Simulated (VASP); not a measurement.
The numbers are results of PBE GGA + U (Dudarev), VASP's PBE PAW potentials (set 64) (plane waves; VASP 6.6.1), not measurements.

VASP ran on this input.

File POSCAR:
```
CrCuO2
1
    1.5036310000     0.8681220000     5.6697060000
   -1.5036310000     0.8681220000     5.6697060000
    0.0000000000    -1.7362440000     5.6697060000
Cu Cr O
1 1 2
Direct
  0.0000000000   0.0000000000   0.0000000000
  0.5000000000   0.5000000000   0.5000000000
  0.1066000000   0.1066000000   0.1066000000
  0.8934000000   0.8934000000   0.8934000000
```

**INCAR**
```
SYSTEM = CrCuO2
PREC = Accurate; ENCUT = 400; LREAL = .False.
LASPH = .True.
EDIFF = 1E-6; NELM = 100; ALGO = Normal
LMAXMIX = 4
ISMEAR = 0; SIGMA = 0.2
GGA = PE
MAGMOM = 0.0 3.0 2*0.0
ISPIN = 2
LDAUL = 2 -1 -1
LDAUU = 4.0 0 0
LDAUJ = 0 0 0
LDAU = .True.; LDAUTYPE = 2
ISIF = 2
LWAVE = .False.; LCHARG = .False.; LORBIT = 11
```

KPOINTS:
```
Automatic mesh
0
Gamma
7 7 7
0 0 0
```

POTCAR, in this order: Cu Cr_pv O (PBE.64 set). Program: vasp_std.

Output

File OSZICAR:
```
       N       E                     dE             d eps       ncg     rms          rms(c)
DAV:   1     0.321943457763E+03    0.32194E+03   -0.16741E+04  4272   0.174E+03
DAV:   2    -0.465295310849E+00   -0.32241E+03   -0.30605E+03  4412   0.429E+02
DAV:   3    -0.317136471974E+02   -0.31248E+02   -0.30604E+02  4725   0.146E+02
DAV:   4    -0.327056144981E+02   -0.99197E+00   -0.99025E+00  4721   0.273E+01
DAV:   5    -0.327499844436E+02   -0.44370E-01   -0.44364E-01  5774   0.562E+00    0.219E+01
DAV:   6    -0.286614981680E+02    0.40885E+01   -0.37538E+01  5548   0.816E+01    0.152E+01
DAV:   7    -0.277132982260E+02    0.94820E+00   -0.64361E+00  5339   0.468E+01    0.925E+00
DAV:   8    -0.276923267143E+02    0.20972E-01   -0.90312E-01  5677   0.147E+01    0.482E+00
DAV:   9    -0.276621407724E+02    0.30186E-01   -0.26926E-01  6465   0.134E+01    0.123E+00
DAV:  10    -0.276526977390E+02    0.94430E-02   -0.63817E-02  5712   0.518E+00    0.288E-01
DAV:  11    -0.276536076729E+02   -0.90993E-03   -0.10636E-02  5733   0.916E-01    0.163E-01
DAV:  12    -0.276534927706E+02    0.11490E-03   -0.11883E-03  5768   0.472E-01    0.725E-02
DAV:  13    -0.276534987405E+02   -0.59699E-05   -0.22053E-04  4981   0.182E-01    0.247E-02
DAV:  14    -0.276535050845E+02   -0.63440E-05   -0.22197E-05  6473   0.110E-01    0.116E-02
DAV:  15    -0.276535059179E+02   -0.83337E-06   -0.71113E-06  4766   0.312E-02
   1 F= -.27653506E+02 E0= -.27653506E+02  d E =-.404591E-06  mag=     3.0000
```

**OUTCAR**
```
------------------------ aborting loop because EDIFF is reached ----------------------------------------
  FORCE on cell =-STRESS in cart. coord.  units (eV):
  Direction    XX          YY          ZZ          XY          YZ          ZX
  --------------------------------------------------------------------------------------
  Total       -1.5088781     -1.5088789      0.0540443      0.0000000      0.0000000      0.0000000
  in kB      -54.4416049    -54.4416346      1.9499646      0.0000000      0.0000000      0.0000000
  external PRESSURE =     -35.6444250 kB  Pullay stress =       0.0000000 kB
  volume of cell :       44.41
      direct lattice vectors                 reciprocal lattice vectors
     1.503631000  0.868122000  5.669706000     0.332528393  0.191985305  0.058791996
    -1.503631000  0.868122000  5.669706000    -0.332528393  0.191985305  0.058791996
     0.000000000 -1.736244000  5.669706000     0.000000000 -0.383970609  0.058791996
  FREE ENERGIE OF THE ION-ELECTRON SYSTEM (eV)
  ---------------------------------------------------
  free  energy   TOTEN  =       -27.6535059179 eV

  energy  without entropy=      -27.6535055133  energy(sigma->0) =      -27.65350572

 total charge

# of ion       s       p       d       tot
------------------------------------------
    1        0.428   0.327   9.353  10.109
    2        0.284   6.322   4.058  10.664
    3        1.577   3.506   0.000   5.084
    4        1.577   3.506   0.000   5.084
--------------------------------------------------
tot          3.867  13.661  13.411  30.939

 magnetization (x)

# of ion       s       p       d       tot
------------------------------------------
    1        0.017   0.008   0.001   0.026
    2        0.030   0.026   2.792   2.848
    3       -0.001  -0.006   0.000  -0.007
    4       -0.001  -0.006   0.000  -0.007
--------------------------------------------------
tot          0.044   0.023   2.794   2.860
```
(Selected blocks of OUTCAR.)

At this cut-off the stress carries a Pulay error, which pulls relaxed volumes low. The moments were started parallel, and other spin orders were not tried in this run.

The structure was generated: CrCuO2 was put into an ordered model structure, which need not be its known phase. The cell was not relaxed at this level. The run is one of a series of settings (LDAU = .TRUE., LDAUJ = 0 0 0, LDAUL = 2 -1 -1, LDAUTYPE = 2, LDAUU = 4.0 0 0 against the base run), some of them coarse on purpose.
